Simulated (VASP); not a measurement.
An input for the unnamed code (written as the equivalent of a VASP run, and not itself run):

Unnamed-code input:
```yaml
crystal:
  lattice:
    - [1.7701098, -3.0659203, 0.0000000]
    - [1.7701098, 3.0659203, 0.0000000]
    - [0.0000000, 0.0000000, 6.5593839]
  atoms:
    - { symbol: Ti, position: [0.0000000, 0.0000000, 0.0000000] }
    - { symbol: Se, position: [0.3333330, 0.6666670, 0.2361886] }
    - { symbol: Se, position: [0.6544358, 0.3455642, 0.7638114] }
kpoints:
  mp_grid: { grid: [10, 10, 4] }
hamiltonian:
  xc: pbe
  pseudopotentials: { kind: paw }
scf:
  occupations: { method: methfessel_paxton, width: 0.1 }
  max_iter: 100
output: { forces: true, stress: true, eigenvalues: true }
```

Problem. Write the VASP files for the same calculation (PBE).

Solution. Several could match; the one computed here: 
### KPOINTS
```
Automatic mesh
0
Gamma
10 10 4
0 0 0
```

**POSCAR**
```
TiSe2
3.540220
  0.4999999573  -0.8660253497   0.0000000000
  0.4999999573   0.8660253497   0.0000000000
  0.0000000000   0.0000000000   1.8528181662
Ti Se
1 2
Direct
  0.0000000000   0.0000000000   0.0000000000
  0.3333330000   0.6666670000   0.2361886263
  0.6544357621   0.3455642379   0.7638113737
```

**INCAR**
```
# general
SYSTEM   =  TiSe2
PREC     =  Accurate
ENCUT    =  480   # plane-wave cut-off (eV)
LREAL    =  F   # projection in real space or not
LASPH    =  T   # aspherical one-centre terms

# electronic loop
EDIFF    =  1E-7
NELM     =  100   # most electronic steps
ALGO     =  Normal
LMAXMIX  =  4   # l cut-off of mixed one-centre charges

# smearing
ISMEAR   =  1   # Methfessel-Paxton
SIGMA    =  0.1   # width (eV)

# functional
GGA      =  PE

# ions
ISIF     =  2   # forces and stress, cell fixed

# output
LWAVE    =  F
LCHARG   =  F
```

POTCAR, in this order: Ti_sv Se (PBE.64 set). Program: vasp_std.

What does not carry over: each code has its own PAW files, so the cut-off isn't converted (ENCUT is set for VASP's; basis.ecutwfc is left out, and the unnamed code then takes the one that its files recommend); the unnamed code stops its SCF on the density residual and VASP on the energy change (EDIFF).

The compound is TiSe2 in the 1T layered structure. This cell was strained or had an atom moved on purpose.
